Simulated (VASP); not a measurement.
# ZnAuF6 (P1) in VASP: single point with PBE

Aim: the single point of ZnAuF6 with PBE.

Everything below comes from runs of VASP 6.6.1. Logs are shortened: lines on timing, memory, paths and dates and some standing lists are left out, and cuts for length are marked.

**1. The crystal as given**

The typed cell holds 8 atoms: a = 4.982 Å, b = 4.946 Å, c = 5.313 Å, α = 117.47°, β = 118.36°, γ = 57.56°.

The cell was built by a generator and needn't be a form met in nature.

**2. Single point, PBE**

Input file INCAR:

```
SYSTEM = ZnAuF6
PREC = Accurate
ENCUT = 520
EDIFF = 1E-6
ISMEAR = -1
SIGMA = 0.0378
LREAL = .False.
LASPH = .True.
NELM = 100
ALGO = Fast
ISIF = 2
LWAVE = .False.
LCHARG = .False.
GGA = PE
NBANDS = 42
```

Input file KPOINTS:

```
Automatic mesh
0
Gamma
  5 5 4
  0 0 0.5
```

Input file POSCAR:

```
ZnAuF6
1.0
    2.4082035500      4.3614645400      0.0112222200
   -2.3714164500      4.3402258600      0.0486097100
   -0.0467288900     -2.8687178900      4.4719094900
F Au Zn
6 1 1
Direct
    0.2768910000      0.5870620000      0.7573980000
    0.9023830000      0.2325970000      0.7636060000
    0.5808690000      0.8795850000      0.7466260000
    0.7236850000      0.4355470000      0.2526720000
    0.1056910000      0.7616160000      0.2201250000
    0.4274450000      0.0567750000      0.2004130000
    0.9780190000      0.0554330000      0.0503870000
    0.5265500000      0.4959260000      0.5455820000
```

Potentials or basis: VASP PAW PBE potentials, release 64 (F, Au, Zn).

Launch:

```console
> cat potpaw_PBE.64/F/POTCAR potpaw_PBE.64/Au/POTCAR potpaw_PBE.64/Zn/POTCAR > POTCAR
> mpirun -np 1 vasp_std > vasp.out
```

OUTCAR:

```text
SYSTEM = ZnAuF6
   PREC = Accurate
   ENCUT = 520
   EDIFF = 1E-6
   ISMEAR = -1
   LREAL = .False.
   LASPH = .True.
   NELM = 100
   ISIF = 2
   GGA = PE

 ion  position               nearest neighbor table
   1  0.277  0.587  0.757-   8 1.81   7 2.28
   2  0.902  0.233  0.764-   8 1.81   7 1.89
   3  0.581  0.880  0.747-   8 1.79   7 2.19
   4  0.724  0.436  0.253-   7 1.78   8 2.05
   5  0.106  0.762  0.220-   7 1.73   8 2.19
   6  0.427  0.057  0.200-   7 1.99   8 2.22
   7  0.978  0.055  0.050-   5 1.73   4 1.78   2 1.89   6 1.99   3 2.19   1 2.28
   8  0.527  0.496  0.546-   3 1.79   2 1.81   1 1.81   4 2.05   5 2.19   6 2.22

  LATTYP: Found a triclinic cell.
 ALAT       =     4.9460630201
 B/A-ratio  =     1.0072986299
 C/A-ratio  =     1.0783633722
 COS(alpha) =     0.0242829495
 COS(beta)  =     0.4678003837
 COS(gamma) =     0.5364574730

  Lattice vectors:

 A1 = (   2.3714164500,  -4.3402258600,  -0.0486097100)
 A2 = (  -2.4082035500,  -4.3614645400,  -0.0112222200)
 A3 = (   2.4181453400,  -1.4715079700,  -4.5205192000)

Analysis of symmetry for initial positions (statically):
=====================================================================
 Subroutine PRICEL returns:
 Original cell was already a primitive cell.

 Routine SETGRP: Setting up the symmetry group for a
 triclinic supercell.

 Subroutine GETGRP returns: Found  1 space group operations
 (whereof  1 operations were pure point group operations)
 out of a pool of  2 trial point group operations.

The static configuration has the point symmetry C_1 .

Analysis of symmetry for dynamics (positions and initial velocities):
=====================================================================
 Subroutine PRICEL returns:
 Original cell was already a primitive cell.

 Routine SETGRP: Setting up the symmetry group for a
 triclinic supercell.

 Subroutine GETGRP returns: Found  1 space group operations
 (whereof  1 operations were pure point group operations)
 out of a pool of  2 trial point group operations.

The dynamic configuration has the point symmetry C_1 .

 Subroutine INISYM returns: Found  1 space group operations
 (whereof  1 operations are pure point group operations),
 and found     1 'primitive' translations

----------------------------------------------------------------------------------------

                                     Primitive cell

  volume of cell :      93.3979

  direct lattice vectors                    reciprocal lattice vectors
     2.408203550  4.361464540  0.011222220     0.209303965  0.113519592  0.075009619
    -2.371416450  4.340225860  0.048609710    -0.209172519  0.115310901  0.071785900
    -0.046728890 -2.868717890  4.471909490     0.001748461 -0.001538307  0.222649572

  length of vectors
     4.982162503  4.946063020  5.313162938     0.249642325  0.249405217  0.222661751

  position of ions in fractional coordinates (direct lattice)
     0.276891000  0.587062000  0.757398000
     0.902383000  0.232597000  0.763606000
     0.580869000  0.879585000  0.746626000
     0.723685000  0.435547000  0.252672000
     0.105691000  0.761616000  0.220125000
     0.427445000  0.056775000  0.200413000
     0.978019000  0.055433000  0.050387000
     0.526550000  0.495926000  0.545582000

  ion indices of the primitive-cell ions
   primitive index   ion index
                 1           1
                 2           2
                 3           3
                 4           4
                 5           5
                 6           6
                 7           7
                 8           8

----------------------------------------------------------------------------------------

 KPOINTS: Automatic mesh

Automatic generation of k-mesh.
 Grid dimensions read from file:
 generate k-points for:    5    5    4

 Generating k-lattice:

  Cartesian coordinates                     Fractional coordinates (reciprocal lattice)
     0.041860793  0.022703918  0.015001924     0.200000000 -0.000000000  0.000000000
    -0.041834504  0.023062180  0.014357180    -0.000000000  0.200000000 -0.000000000
     0.000437115 -0.000384577  0.055662393     0.000000000  0.000000000  0.250000000

  Length of vectors
     0.049928465  0.049881043  0.055665438

  Shift w.r.t. Gamma in fractional coordinates (k-lattice)
     0.000000000  0.000000000  0.500000000

 Subroutine IBZKPT returns following result:
 ===========================================

 Found     50 irreducible k-points:

 Following reciprocal coordinates:
            Coordinates               Weight
 -0.000000  0.000000  0.125000      2.000000
  0.200000 -0.000000  0.125000      2.000000
  0.400000 -0.000000  0.125000      2.000000
 -0.400000  0.000000  0.125000      2.000000
 -0.200000  0.000000  0.125000      2.000000
  0.000000  0.200000  0.125000      2.000000
[... 16 lines left out ...]
  0.400000 -0.200000  0.125000      2.000000
 -0.400000 -0.200000  0.125000      2.000000
 [... further k-points ...]
   k-points           NKPTS =     50   k-points in BZ     NKDIM =     50   number of bands    NBANDS=     42
   number of dos      NEDOS =    301   number of ions     NIONS =      8
   total plane-waves  NPLWV =  64000
   dimension x,y,z NGX =    40 NGY =   40 NGZ =   40
   dimension x,y,z NGXF=    80 NGYF=   80 NGZF=   80
   ions per type =               6   1   1
   NGX,Y,Z   is equivalent  to a cutoff of  13.35, 13.44, 12.52 a.u.
   NGXF,Y,Z  is equivalent  to a cutoff of  26.69, 26.89, 25.03 a.u.
 SYSTEM =  ZnAuF6
   PREC   = accura    normal or accurate (medium, high low for compatibility)
   ISTART =      0    job   : 0-new  1-cont  2-samecut
   ICHARG =      2    charge: 1-file 2-atom 10-const
   ISPIN  =      1    spin polarized calculation?
   LNONCOLLINEAR =      F non collinear calculations
   LSORBIT =      F    spin-orbit coupling
   LASPH  =      T    aspherical Exc in radial PAW
   ENCUT  =  520.0 eV  38.22 Ry    6.18 a.u.   9.26  9.20  9.88*2*pi/ulx,y,z
   NELM   =    100;   NELMIN=  2; NELMDL= -5     # of ELM steps
   EDIFF  = 0.1E-05   stopping-criterion for ELM
   LREAL  =      F    real-space projection
   EDIFFG = 0.1E-04   stopping-criterion for IOM
   NSW    =      0    number of steps for IOM
   IBRION =     -1    ionic relax: 0-MD 1-quasi-New 2-CG
   NFREE  =      0    steps in history (QN), initial steepest desc. (CG)
   ISIF   =      2    stress and relaxation
   ISYM   =      2    0-nonsym 1-usesym 2-fastsym
   POTIM  = 0.5000    time-step for ionic-motion
   TEBEG  =    0.0;   TEEND  =   0.0 temperature during run
   PSTRESS=    0.0 pullay stress
   NELECT =      65.0000    total number of electrons
   NUPDOWN=      -1.0000    fix difference up-down
   EMIN   =  10.00;   EMAX   =-10.00  energy-range for DOS
   EFERMI =   0.00;   METHOD = LEGACY
   ISMEAR =    -1;   SIGMA  =   0.04  broadening in eV -4-tet -1-fermi 0-gaus
   EFERMI_NEDOS =   21; number of points for ismear=-14 and -15
   IALGO  =     68    algorithm
   IMIX   =      4    mixing-type and parameters
     AMIX     =   0.40;   BMIX     =  1.00
     AMIX_MAG =   1.60;   BMIX_MAG =  1.00
  volume/ion in A,a.u.               =      11.67        78.78
  Fermi-wavevector in a.u.,A,eV,Ry     =   1.450776  2.741569 28.636866  2.104750
  Thomas-Fermi vector in A             =   2.568349
   LORBIT       =      0    0 simple, 1 ext, 2 COOP (PROOUT), +10 PAW based schemes
   GGA     = PE    functional components
   LHFCALC =     F    Hartree Fock is set to
   AEXX    =    0.0000 exact exchange contribution
   IVDW    =     0    specifies the selected vdW correction
   LEPSILON=     F    determine dielectric tensor
   LRPA    =     F    only Hartree local field effects (RPA)
 non-spin polarized calculation
 RMM-DIIS sequential band-by-band and
  energy-cutoff  :      520.00
  volume of cell :       93.40
 maximum number of plane-waves:      2523
 NGX is ok and might be reduce to    40
   NGX = 19   NGY = 19   NGZ = 19

 number of electron      64.9999996 magnetization

 Free energy of the ion-electron system (eV)
  ---------------------------------------------------
  ext. energy  EPLUGINS =         0.00000000
  ---------------------------------------------------
  free energy    TOTEN  =       -22.81004417 eV

  energy without entropy =      -22.78535863  energy(sigma->0) =      -22.79770140

 E-fermi :   1.2563     XC(G=0): -10.2621

 val. band max:        1.2554510915   @ k =   0.0000   0.0000   0.3750
 cond. band min:       1.2572212699   @ k =  -0.4000   0.0000   0.1250
 fundamental gap:      0.0017701784
 Fermi energy:         1.2563372278

 k-point     1 :      -0.0000    0.0000    0.1250
  band No.  band energies     occupation
      1     -23.3799      2.00000
      2     -22.8572      2.00000
      3     -22.5187      2.00000
      4     -21.1098      2.00000
      5     -20.7095      2.00000
      6     -20.6077      2.00000
[... 34 lines left out ...]
     41      14.5081      0.00000
     42      15.2474      0.00000

 k-point     2 :       0.2000   -0.0000    0.1250
  band No.  band energies     occupation
      1     -23.3212      2.00000
      2     -22.8941      2.00000
      3     -22.5203      2.00000
      4     -21.0974      2.00000
      5     -20.7327      2.00000
      6     -20.6306      2.00000
[... 34 lines left out ...]
     41      14.4796      0.00000
     42      15.2442      0.00000

 k-point     3 :       0.4000   -0.0000    0.1250
  band No.  band energies     occupation
      1     -23.2417      2.00000
      2     -22.9464      2.00000
      3     -22.5182      2.00000
      4     -21.0742      2.00000
      5     -20.7775      2.00000
      6     -20.6518      2.00000
[... 897 lines left out ...]
      4     -21.0802      2.00000
      5     -20.7742      2.00000
      6     -20.6581      2.00000
[... 34 lines left out ...]
     41      14.6203      0.00000
     42      15.1498      0.00000

 k-point    24 :      -0.4000   -0.2000    0.1250
  band No.  band energies     occupation
      1     -23.3103      2.00000
      2     -22.8839      2.00000
      3     -22.5274      2.00000
      4     -21.0565      2.00000
      5     -20.7709      2.00000
      6     -20.6491      2.00000
[... 34 lines left out ...]
     41      14.3610      0.00000
     42      15.2725      0.00000

 [... further k-points ...]

------------------------ aborting loop because EDIFF is reached ----------------------------------------

  FORCE on cell =-STRESS in cart. coord.  units (eV):
  Direction    XX          YY          ZZ          XY          YZ          ZX
  --------------------------------------------------------------------------------------
  -------------------------------------------------------------------------------------
  Total       22.7396490     17.9987477     14.7415786     -4.4533245     -6.6062880      2.1791805
  in kB      390.0833021    308.7563457    252.8818132    -76.3937712   -113.3264032     37.3823685
  external PRESSURE =     317.2404870 kB  Pullay stress =       0.0000000 kB

 VOLUME and BASIS-vectors are now :
 -----------------------------------------------------------------------------
  energy-cutoff  :      520.00
  volume of cell :       93.40
      direct lattice vectors                 reciprocal lattice vectors
     2.408203550  4.361464540  0.011222220     0.209303965  0.113519592  0.075009619
    -2.371416450  4.340225860  0.048609710    -0.209172519  0.115310901  0.071785900
    -0.046728890 -2.868717890  4.471909490     0.001748461 -0.001538307  0.222649572

 POSITION                                       TOTAL-FORCE (eV/Angst)
 -----------------------------------------------------------------------------------
     -0.76075      1.58287      3.41866        -1.723300     -1.894608      0.986035
      1.58586      2.75466      3.43621         0.839213      1.512763      0.242707
     -0.72190      4.20918      3.38812        -1.103860      2.139343      0.936883
      0.69811      4.32185      1.15922        -5.537565     -0.326577      3.819729
     -1.56187      3.13508      1.02259         3.440180     -5.689626      4.335933
      0.88537      1.53577      0.90379         0.334110      1.642567      1.828840
      2.22146      4.36164      0.23900         4.394583      3.034436     -8.984935
      0.06650      2.88384      2.46981        -0.643361     -0.418299     -3.165193
 -----------------------------------------------------------------------------------
    total drift:                               -0.001779     -0.001258     -0.000112

  FREE ENERGIE OF THE ION-ELECTRON SYSTEM (eV)
  ---------------------------------------------------
  free  energy   TOTEN  =       -22.8100441747 eV

  energy  without entropy=      -22.7853586259  energy(sigma->0) =      -22.79770140
```

Wall time 7.8 min (1 thread of Intel Xeon Platinum 8175M at 2.50GHz (Skylake/Cascade Lake), shared host); peak memory 0.35 GiB.

Results:

| Quantity | Value |
| --- | --- |
| Free energy | -22.8100 eV |
| Pressure | 31.7 GPa |
| Largest force | 10.452 eV/Å |
| Band gap on the k mesh | none (metal or under the smearing width) |

Forces on the atoms (eV/Å):
```
F   -1.723 -1.895  0.986
F    0.839  1.513  0.243
F   -1.104  2.139  0.937
F   -5.538 -0.327  3.820
F    3.440 -5.690  4.336
F    0.334  1.643  1.829
Au   4.395  3.034 -8.985
Zn  -0.643 -0.418 -3.165
```

Levels at points of the mesh, in eV from the Fermi level:
```
           k point  band 31  band 32  band 33  band 34  band 35  band 36
(0.00, 0.00, 0.12)    -1.54    -1.35     0.24     1.13     3.98     9.28
```

Caveat: the pressure on the cell as given is tens of GPa; an odd number of electrons without spin polarisation forces a metal; a magnetic or distorted state may lie lower. Spin-orbit coupling is left out, which matters for the levels of Au.
